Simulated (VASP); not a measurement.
Level of theory: PBE GGA, VASP's PBE PAW potentials (set 64) (plane waves; VASP).

The input files of a VASP run:

**KPOINTS**
```
Automatic mesh
0
Gamma
10 10 10
0 0 0
```

INCAR:
```
SYSTEM=InPd
PREC=Accurate; ENCUT=300; LREAL=.False.
LASPH=.True.
EDIFF=1E-6; NELM=100; ALGO=Normal
LMAXMIX=4
ISMEAR=0; SIGMA=0.272
GGA=PE
ISIF=2
LWAVE=.False.; LCHARG=.False.
```

POSCAR:
```
InPd
3.3311010
  1.0000000000   0.0000000000   0.0000000000
  0.0000000000   1.0000000000   0.0000000000
  0.0000000000   0.0000000000   1.0000000000
In Pd
1 1
direct
  0.0000000000   0.0000000000   0.0000000000
  0.5000000000   0.5000000000   0.5000000000
```

POTCAR, in this order: In_d Pd (PBE.64 set). Program: vasp_std.

At this cut-off the stress carries a Pulay error, which pulls relaxed volumes low. Unless said otherwise, spin-orbit coupling is left out, though it shifts the bands of the heavy elements here.

Q: Estimate the energy per atom (σ→0), pressure, band gap (on the k-mesh).

A: 
* **energy per atom (σ→0)**: -4.374 eV/atom
* **band gap (on the k-mesh)**: none (metal, semimetal or under 0.01 eV)
* **pressure**: -2.64 GPa

File OSZICAR:
```
...
DAV:   5    -0.894811444009E+01   -0.33166E-02   -0.33165E-02  2451   0.143E+00    0.557E+00
DAV:   6    -0.879946261098E+01    0.14865E+00   -0.36434E-01  1946   0.890E+00    0.270E+00
DAV:   7    -0.876872233529E+01    0.30740E-01   -0.68408E-02  2188   0.462E+00    0.122E+00
DAV:   8    -0.876226285911E+01    0.64595E-02   -0.21383E-02  1813   0.138E+00    0.342E-01
DAV:   9    -0.876157626773E+01    0.68659E-03   -0.18221E-03  2149   0.729E-01    0.543E-02
DAV:  10    -0.876157797723E+01   -0.17095E-05   -0.36823E-05  2208   0.904E-02    0.226E-02
DAV:  11    -0.876157897599E+01   -0.99876E-06   -0.50550E-06  1932   0.211E-02
   1 F= -.87615790E+01 E0= -.87482660E+01  d E =-.266259E-01
```

The structure comes from a computed database's InPd entry; how it stands against other phases isn't given here. The cell was not relaxed at this level. The electron count is odd and the run is not spin-polarised, which forces a metal.
